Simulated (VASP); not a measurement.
Input:

```yaml
crystal:
  lattice:
    - [4.97733, 0.00000, 0.00000]
    - [0.00000, 4.97733, 0.00000]
    - [0.00000, 0.00000, 2.92777]
  atoms:
    - { symbol: Nb, position: [0.50000, 0.50000, 0.50000] }
    - { symbol: Nb, position: [0.00000, 0.00000, 0.00000] }
    - { symbol: O, position: [0.71183, 0.71183, 0.00000] }
    - { symbol: O, position: [0.28817, 0.28817, 0.00000] }
    - { symbol: O, position: [0.78817, 0.21183, 0.50000] }
    - { symbol: O, position: [0.21183, 0.78817, 0.50000] }
```

The numbers are results of LDA (Ceperley-Alder, Perdew-Zunger), VASP's LDA PAW potentials (set 64) (plane waves; VASP 6.6.1), not measurements. Numerical set-up: 400 eV cut-off, 6×6×11 Γ-centred mesh, Gaussian smearing of 0.14 eV, potentials Nb_sv O.

At this cut-off the stress carries a Pulay error, which pulls relaxed volumes low.

### Question
Give the stress tensor in GPa (positive for a compressed cell).

### Answer

```
-19.21    0.00    0.00
  0.00  -19.21    0.00
  0.00    0.00  -19.99
```
The pressure is its mean diagonal, -19.47 GPa.

The structure comes from a computed database's NbO2 entry (P4_2/mnm); how it stands against other phases isn't given here. The cell was not relaxed at this level.
